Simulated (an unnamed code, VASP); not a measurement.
Be3AsN: VASP beside the unnamed code

```
Be As N
1.0
     3.61364    0.00000    0.00000
     0.00000    3.61364    0.00000
     0.00000    0.00000    3.61364
Be As N
3 1 1
Direct
  0.00000 0.50000 0.50000
  0.50000 0.00000 0.50000
  0.50000 0.50000 0.00000
  0.00000 0.00000 0.00000
  0.50000 0.50000 0.50000
```

The cell comes from a database or a generator and needn't be the stable form of this composition.

Alike in both runs: functional PBE; k mesh 8 × 8 × 8; occupations gaussian, width 0.02 eV; no spin polarisation.

The unnamed code relaxed the structure, and its values are those at the end. VASP's run is a single point on that final structure, the one shown.

|  | VASP | unnamed code |
| --- | --- | --- |
| version | VASP 6.6.1 | unnamed code |
| potentials or method | VASP PAW PBE potentials, release 64 (Be, As, N) | scalar-relativistic, plane waves, PAW |
| plane-wave cutoff (eV) | 520 | 420 |
| valence electrons in the cell | 16 | 26 |

|  | VASP | unnamed code | unnamed code less VASP |
| --- | --- | --- | --- |
| gap on the k mesh at the Fermi level (eV) | 0.86 | 0.88 | +0.016 |
| least direct gap on the mesh (eV) | 1.29 | 1.31 | +0.016 |
| pressure (GPa) | 0.3 | 0.0 | -0.33 |

The functional is the same, so the differences come from potentials, cutoffs and numerics. The two sets of potentials don't hold the same shells in valence.

A k mesh can miss the band edges. A hybrid or GW would open this gap; PBE tends to underestimate it.
